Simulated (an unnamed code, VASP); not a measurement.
# Cross-check of TeIrSe (1T-IrSeTe bilayer, like faces together) between VASP and the unnamed code, part 2 of 2

Aim: how closely do two programs agree when they are given the same cell, functional and k mesh? Of the first pair: The structure shown is the start of the unnamed-code relaxation below; VASP solves that cell, so the two are compared at the walk's first step.

VASP 6.6.1 and the unnamed code.

So far: The structure; the unnamed code: relaxation, PBE with D3(BJ).

### Step 3. VASP: single point, PBE with D3(BJ), start cell, pair 1

Level of this step: PBE with D3(BJ), zero-moment start; plane waves and PAW (Te, Ir, Se) (VASP).

The same cell, functional, mesh and smearing now go to VASP, with its own data sets.

Lines of VASP's logs that name or quote its potential files are left out.

File INCAR:

```
SYSTEM = TeIrSe
PREC = Accurate
ENCUT = 400
EDIFF = 1E-06
NELM = 200
ISMEAR = -1
SIGMA = 0.05
LREAL = .FALSE.
ALGO = Normal
GGA = PE
IVDW = 12
NBANDS = 30
ISPIN = 2
MAGMOM = 0 0 0 0 0 0
LASPH = .TRUE.
LMAXMIX = 4
LORBIT = 11
LWAVE = .FALSE.
LCHARG = .FALSE.
ISIF = 2
LDIPOL = .TRUE.
IDIPOL = 3
DIPOL = 0.5 0.5 0.5
LVHAR = .TRUE.
GGA_COMPAT = .FALSE.
NELMDL = -8
KPAR = 2
```

File POSCAR:

```
TeIrSe
1.0
    3.6853070000      0.0000000000      0.0000000000
   -1.8426530000      3.1915690000      0.0000000000
    0.0000000000      0.0000000000     48.8056580000
Te Ir Se
2 2 2
Direct
    0.6666664335      0.3333332289      0.4087640822
    0.0000000000      0.0000000000      0.5912359178
    0.0000000000      0.0000000000      0.4417793937
    0.3333332951      0.6666667711      0.5582206063
    0.3333332951      0.6666667711      0.4682413871
    0.6666664335      0.3333332289      0.5317586129
```

File KPOINTS:

```
Automatic mesh
0
Gamma
12 12 1
0 0 0
```

Potentials, in the order of the species: Te, Ir and Se (PBE family, release 64).

Run with:

```console
$ mpirun -np 2 vasp_std
```

Numbers of over 12 decimals in the logs are rounded to 6 here.

Output:

```text
[banner, memory and clock lines left out]
running    2 mpi-ranks, on    1 nodes
 distrk:  each k-point on    1 cores,    2 groups
 distr:  one band on    1 cores,    1 groups

 POSCAR found type information on POSCAR TeIrSe
 POSCAR found :  3 types and       6 ions
 LDA part: xc-table for (Slater+PW92), standard interpolation
 POSCAR, INCAR and KPOINTS ok, starting setup
 FFT: planning ... GRIDC
 FFT: planning ... GRID_SOFT
 FFT: planning ... GRID
 WAVECAR not read
 entering main loop
       N       E                     dE             d eps       ncg     rms          rms(c)
DAV:   1     0.305669908231E+03    0.30567E+03   -0.11523E+04  2312   0.817E+02
DAV:   2     0.504502661025E+01   -0.30062E+03   -0.28227E+03  3364   0.212E+02
DAV:   3    -0.317348538863E+02   -0.36780E+02   -0.36231E+02  2982   0.774E+01
DAV:   4    -0.327421096600E+02   -0.10073E+01   -0.99672E+00  3074   0.167E+01
DAV:   5    -0.327648993694E+02   -0.22790E-01   -0.22754E-01  3256   0.216E+00
DAV:   6    -0.327653124984E+02   -0.41313E-03   -0.41307E-03  3086   0.300E-01
DAV:   7    -0.327653285597E+02   -0.16061E-04   -0.16059E-04  3264   0.516E-02
DAV:   8    -0.327653292114E+02   -0.65166E-06   -0.65121E-06  2678   0.100E-02    0.196E+01
DAV:   9    -0.322215613925E+02    0.54377E+00   -0.26042E+00  3366   0.148E+01    0.932E+00
DAV:  10    -0.324293578675E+02   -0.20780E+00   -0.31806E+00  3284   0.135E+01    0.593E+00
DAV:  11    -0.380615992863E+02   -0.56322E+01   -0.77065E+01  3586   0.230E+01    0.189E+01
DAV:  12    -0.325617935417E+02    0.54998E+01   -0.38269E+01  3494   0.143E+01    0.357E+00
DAV:  13    -0.320064129739E+02    0.55538E+00   -0.20680E+00  3312   0.537E+00    0.125E+00
DAV:  14    -0.320030583754E+02    0.33546E-02   -0.13797E-01  2840   0.216E+00    0.780E-01
[...]
DAV:  26    -0.319899937748E+02   -0.88564E-05   -0.69193E-06  2544   0.148E-02    0.229E-02
DAV:  27    -0.319900016397E+02   -0.78649E-05   -0.25125E-06  1968   0.775E-03    0.172E-02
DAV:  28    -0.319900102025E+02   -0.85628E-05   -0.17777E-06  1876   0.597E-03    0.749E-03
DAV:  29    -0.319900137544E+02   -0.35519E-05   -0.21927E-07  1824   0.297E-03    0.569E-03
DAV:  30    -0.319900158416E+02   -0.20872E-05   -0.67017E-08  1644   0.179E-03    0.442E-03
DAV:  31    -0.319900188389E+02   -0.29973E-05   -0.21662E-07  1840   0.213E-03    0.179E-03
DAV:  32    -0.319900205439E+02   -0.17050E-05   -0.11572E-07  1704   0.149E-03    0.942E-04
DAV:  33    -0.319900214170E+02   -0.87307E-06   -0.26591E-08  1656   0.965E-04
   1 F= -.34329771E+02 E0= -.34310866E+02  d E =-.378103E-01  mag=     0.0000
```

Parts of OUTCAR (step 3):

```text
ion  position               nearest neighbor table
   1  0.667  0.333  0.409-   3 2.67   3 2.67   3 2.67
   2  0.000  0.000  0.591-   4 2.67   4 2.67   4 2.67
   3  0.000  0.000  0.442-   5 2.49   5 2.49   5 2.49   1 2.67   1 2.67   1 2.67
   4  0.333  0.667  0.558-   6 2.49   6 2.49   6 2.49   2 2.67   2 2.67   2 2.67
   5  0.333  0.667  0.468-   3 2.49   3 2.49   3 2.49
   6  0.667  0.333  0.532-   4 2.49   4 2.49   4 2.49

  LATTYP: Found a hexagonal cell.
 ALAT       =     3.6853070000
 C/A-ratio  =    13.2433086307

 Subroutine GETGRP returns: Found  6 space group operations
 (whereof  6 operations were pure point group operations)

The static configuration has the point symmetry C_3v.

 Found     19 irreducible k-points:

   k-points           NKPTS =     19   k-points in BZ     NKDIM =     19   number of bands    NBANDS=     30

   dimension x,y,z NGX =    24 NGY =   24 NGZ =  320
   dimension x,y,z NGXF=    48 NGYF=   48 NGZF=  640

   ENCUT  =  400.0 eV  29.40 Ry    5.42 a.u.   6.01  6.01 79.59*2*pi/ulx,y,z

   NELECT =      42.0000    total number of electrons

 k-points in reciprocal lattice and weights: Automatic mesh
   0.00000000  0.00000000  0.00000000       0.007
   0.08333333  0.00000000  0.00000000       0.042
   0.16666667  0.00000000  0.00000000       0.042
   0.25000000  0.00000000  0.00000000       0.042
   0.33333333  0.00000000  0.00000000       0.042
   0.41666667  0.00000000  0.00000000       0.042
   0.50000000  0.00000000  0.00000000       0.021
   0.08333333  0.08333333  0.00000000       0.042
   0.16666667  0.08333333  0.00000000       0.083
[...]
0.33333333  0.25000000  0.00000000       0.083
   0.33333333  0.33333333  0.00000000       0.014

 dipolmoment           0.000000      0.000000      0.000174 electrons x Angstroem

 average (electrostatic) potential at core
       1 -96.7858       2 -96.7808       3 -60.1513       4 -60.1456       5 -60.8806
       6 -60.8840

 E-fermi :  -2.0948

 spin component 1
 k-point     1 :       0.0000    0.0000    0.0000
  band No.  band energies     occupation
    ...
     13      -4.2798      1.00000
     14      -4.2798      1.00000
     15      -4.0503      1.00000
     16      -3.8383      1.00000
     17      -3.1466      1.00000
     18      -1.9961      0.12179
     19      -1.8907      0.01659
     20      -1.8907      0.01659
     21      -1.7899      0.00224
     22      -1.7899      0.00224
    ...

 k-point     2 :       0.0833    0.0000    0.0000
  band No.  band energies     occupation
    ...
     14      -4.3600      1.00000
     15      -3.9211      1.00000
     16      -3.8252      1.00000
     17      -3.2357      1.00000
     18      -2.6219      0.99997
     19      -1.9507      0.05305
     20      -1.8545      0.00810
     21      -1.7489      0.00099
     22      -1.4190      0.00000
     23       0.5879      0.00000
    ...

 k-point     3 :       0.1667    0.0000    0.0000
  band No.  band energies     occupation
    ...
     15      -3.9181      1.00000
     16      -3.9068      1.00000
     17      -3.1759      1.00000
     18      -2.9261      1.00000
     19      -2.1267      0.65434
     20      -1.8596      0.00897
     21      -1.7431      0.00088
     22      -1.4547      0.00000
     23      -0.2959      0.00000
     24      -0.0263      0.00000
    ...

 k-point     4 :       0.2500    0.0000    0.0000
  band No.  band energies     occupation
    ...
     15      -4.0733      1.00000
     16      -4.0625      1.00000
     17      -3.2140      1.00000
     18      -3.0534      1.00000
     19      -2.3129      0.98740
     20      -2.0801      0.42666
     21      -1.9702      0.07638
     22      -1.9610      0.06439
     23      -0.6784      0.00000
     24      -0.0380      0.00000
    ...

 k-point     5 :       0.3333    0.0000    0.0000
  band No.  band energies     occupation
    ...
     18      -3.5037      1.00000
     19      -2.5494      0.99989
     20      -2.5101      0.99975
     21      -2.4064      0.99804
     22      -2.3079      0.98608
     23      -0.2538      0.00000
     24       0.1252      0.00000
     25       0.5783      0.00000
     26       0.7882      0.00000
     27       2.2266      0.00000
    ...

 k-point     6 :       0.4167    0.0000    0.0000
  band No.  band energies     occupation
    ...
     18      -3.7550      1.00000
     19      -3.0167      1.00000
     20      -2.9422      1.00000
     21      -2.8810      1.00000
     22      -2.7844      1.00000
     23       0.2537      0.00000
     24       0.3557      0.00000
     25       0.6257      0.00000
     26       0.8513      0.00000
     27       1.7851      0.00000
    ...

 Edisp (eV)   -2.33975

  Total       0.57508     0.57508    -1.35763     0.00000     0.00000     0.00000
  in kB       1.60506     1.60506    -3.78916     0.00000     0.00000     0.00000
  external pressure =       -0.19 kB  Pullay stress =        0.00 kB

  energy-cutoff  :      400.00
  volume of cell :      574.05
      direct lattice vectors                 reciprocal lattice vectors
     3.685307000  0.000000000  0.000000000     0.271347814  0.156662715  0.000000000
    -1.842653000  3.191569000  0.000000000     0.000000000  0.313325515  0.000000000
     0.000000000  0.000000000 48.805658000     0.000000000  0.000000000  0.020489428

 POSITION                                       TOTAL-FORCE (eV/Angst)
 -----------------------------------------------------------------------------------
      1.84265      1.06386     19.95000         0.000000      0.000000      0.009746
      0.00000      0.00000     28.85566        -0.000000     -0.000000     -0.029436
      0.00000      0.00000     21.56133        -0.000000     -0.000000      0.178180
     -0.00000      2.12771     27.24432        -0.000000      0.000000     -0.140317
     -0.00000      2.12771     22.85283        -0.000000     -0.000000      0.073369
      1.84265      1.06386     25.95283        -0.000000     -0.000000     -0.091542
 -----------------------------------------------------------------------------------
    total drift:                                0.000557      0.000044      0.000146

  FREE ENERGIE OF THE ION-ELECTRON SYSTEM (eV)
  ---------------------------------------------------
  free  energy   TOTEN  =       -34.3297706522 eV

  energy  without entropy=      -34.2919603701  energy(sigma->0) =      -34.31086551

 vacuum level on the upper side and lower side of the slab         2.643         2.640

 total charge
# of ion       s       p       d       tot
------------------------------------------
    1        1.388   1.909   0.060   3.358
    2        1.388   1.910   0.060   3.358
    3        0.641   0.594   7.149   8.384
    4        0.640   0.594   7.149   8.384
    5        1.473   2.233   0.074   3.781
    6        1.473   2.236   0.073   3.782
--------------------------------------------------
tot          7.003   9.477  14.566  31.046

 magnetization (x)
# of ion       s       p       d       tot
------------------------------------------
    1       -0.000   0.000   0.000   0.000
    2       -0.000   0.000   0.000   0.000
    3       -0.000   0.000   0.000   0.000
    4       -0.000   0.000   0.000   0.000
    5       -0.000   0.000   0.000   0.000
    6       -0.000   0.000   0.000   0.000
--------------------------------------------------
tot         -0.000   0.000   0.000   0.000

[... 2 further parts left out ...]
```

This run allows spin, but its moments start at zero, where symmetry between the spins tends to hold them, although Ir can carry a moment.

### Step 4. Side by side

Known differences besides the potentials themselves: the unnamed code cuts the interaction across the vacuum, VASP repeats the sheet with a dipole correction (LDIPOL); the data sets hold 98 valence electrons in the unnamed code (on its default PAW (the set named soft_2) files) and 42 in VASP; the cutoff is 420 eV in the unnamed code and 400 eV in VASP. Total energies have different zeros and are not compared.

Forces (eV/Å; atoms numbered as in POSCAR):

```
atom       unnamed x, y, z          VASP x, y, z
 Te1   0.000, 0.000, 0.009   0.000, 0.000, 0.010
 Te2  0.000, 0.000, -0.029  0.000, 0.000, -0.029
 Ir3   0.000, 0.000, 0.217   0.000, 0.000, 0.178
 Ir4  0.000, 0.000, -0.179  0.000, 0.000, -0.140
 Se5   0.000, 0.000, 0.034   0.000, 0.000, 0.073
 Se6  0.000, 0.000, -0.053  0.000, 0.000, -0.092
```

The forces differ by 18 meV/Å r.m.s., which is 30.2 % of the r.m.s. force of 0.061 eV/Å (both taken over all components). Moments aren't recorded for both runs of this pair, so they may hold unlike magnetic states. Where the cell holds vacuum, a pressure given here is an average over it and none of the material.

### Step 5. The unnamed code: relaxation, PBE with D3(BJ)

This run makes the geometry at which the two programs are then compared.

The structure compared here is the end of the unnamed-code relaxation.

This is the run of step 2 again, met here at its other cell.

### Step 6. VASP: single point, PBE with D3(BJ), relaxed cell, pair 2

The same cell, functional, mesh and smearing now go to VASP, with its own data sets.

INCAR is that of step 3.

File POSCAR:

```
TeIrSe
1.0
    3.7264898123      0.0000000000      0.0000000000
   -1.8632449062      3.2272348444      0.0000000000
    0.0000000000      0.0000000000     48.8056580363
Te Ir Se
2 2 2
Direct
    0.6666666667      0.3333333333      0.4147319801
    0.0000000000      0.0000000000      0.5852166695
    0.0000000000      0.0000000000      0.4468953272
    0.3333333333      0.6666666667      0.5532569857
    0.3333333333      0.6666666667      0.4726879608
    0.6666666667      0.3333333333      0.5272110767
```

KPOINTS is that of step 3.

Run with:

```console
$ mpirun -np 2 vasp_std
```

Output:

```text
[... set-up lines as in an earlier step ...]
 entering main loop
       N       E                     dE             d eps       ncg     rms          rms(c)
DAV:   1     0.310611135599E+03    0.31061E+03   -0.11417E+04  2320   0.813E+02
DAV:   2     0.624362436829E+01   -0.30437E+03   -0.28630E+03  3412   0.210E+02
DAV:   3    -0.317397391039E+02   -0.37983E+02   -0.37488E+02  3028   0.784E+01
DAV:   4    -0.327461022073E+02   -0.10064E+01   -0.99672E+00  2978   0.166E+01
[...]
DAV:  26    -0.319984515603E+02    0.44381E-04   -0.12346E-04  3256   0.865E-02    0.631E-02
DAV:  27    -0.319984518041E+02   -0.24373E-06   -0.37117E-05  3016   0.301E-02    0.311E-02
DAV:  28    -0.319984519559E+02   -0.15185E-06   -0.55657E-07  1704   0.480E-03
   1 F= -.34413684E+02 E0= -.34391853E+02  d E =-.436636E-01  mag=     0.0000
```

Parts of OUTCAR (step 6):

```text
 Edisp (eV)   -2.41523

  Total       0.10575     0.10575     0.11009    -0.00000     0.00000     0.00000
  in kB       0.28867     0.28867     0.30051    -0.00000     0.00000     0.00000
  external pressure =        0.29 kB  Pullay stress =        0.00 kB

 POSITION                                       TOTAL-FORCE (eV/Angst)
 -----------------------------------------------------------------------------------
      1.86324      1.07574     20.24127         0.000000     -0.000000     -0.000854
      0.00000      0.00000     28.56188        -0.000000      0.000000      0.000953
      0.00000      0.00000     21.81102         0.000000      0.000000     -0.038285
     -0.00000      2.15149     27.00207         0.000000     -0.000000      0.035261
     -0.00000      2.15149     23.06985         0.000000      0.000000      0.039922
      1.86324      1.07574     25.73088         0.000000     -0.000000     -0.036998
 -----------------------------------------------------------------------------------
    total drift:                                0.000000     -0.000000     -0.000440

  FREE ENERGIE OF THE ION-ELECTRON SYSTEM (eV)
  ---------------------------------------------------
  free  energy   TOTEN  =       -34.4136842981 eV

  energy  without entropy=      -34.3700207076  energy(sigma->0) =      -34.39185250

 magnetization (x)
# of ion       s       p       d       tot
------------------------------------------
    1       -0.000   0.000   0.000   0.000
    2       -0.000  -0.000   0.000  -0.000
    3       -0.000  -0.000  -0.000  -0.000
    4        0.000   0.000  -0.000  -0.000
    5        0.000   0.000  -0.000   0.000
    6       -0.000   0.000   0.000   0.000
--------------------------------------------------
tot         -0.000   0.000  -0.000  -0.000

[... 1 part as in an earlier step ...]

[... 2 further parts left out ...]
[key lines of the parts left out:]
E-fermi :  -2.2110
```

### Step 7. Differences

What differs besides the data sets and the points named for the pairs above, as far as they apply: the data sets hold 98 valence electrons in the unnamed code (on its default PAW (the set named soft_2) files) and 42 in VASP. Total energies have different zeros and are not compared.

The largest component of a force difference here is 39 meV/Å. VASP's last cycles still show a density residual of 3e-03, so its state may not be settled. Where the cell holds vacuum, a pressure given here is an average over it and none of the material.

### Step 8. Outcome

```
r.m.s. force difference (single point, PBE with D3(BJ), start cell, pair 1)   : 18 meV/Å
r.m.s. force difference (single point, PBE with D3(BJ), relaxed cell, pair 2) : 18 meV/Å
```

**Reading.** The r.m.s. force difference is 18 meV/Å (single point, PBE with D3(BJ), start cell, pair 1), beyond the 12 meV/Å picked in this series as the mark of a large difference. The data sets hold unlike numbers of valence electrons (98 in the unnamed code and 42 in VASP), so part of the differences may come from the potentials. What causes the difference of the single point, PBE with D3(BJ), start cell, pair 1 pair stays open here. What causes the difference of the single point, PBE with D3(BJ), relaxed cell, pair 2 pair stays open here. Such differences can come from data sets, numerical settings and the points named under the comparisons, not from the functional's error against experiment.

[Lines on the potential files, build, host, timing and source positions are cut from VASP's logs without a mark.]

[Logs are printed without paths, hosts, clocks, repeated set-up lines and the standing remarks that a program may print on its own settings, such as how far it seeks lower states.]

[Hosts, paths, dates, database ids (printed as entryN), source tags and the programs' standing remarks are cut or masked in the printed files.]

[VASP runs that did not converge can be left out without a line of their own.]
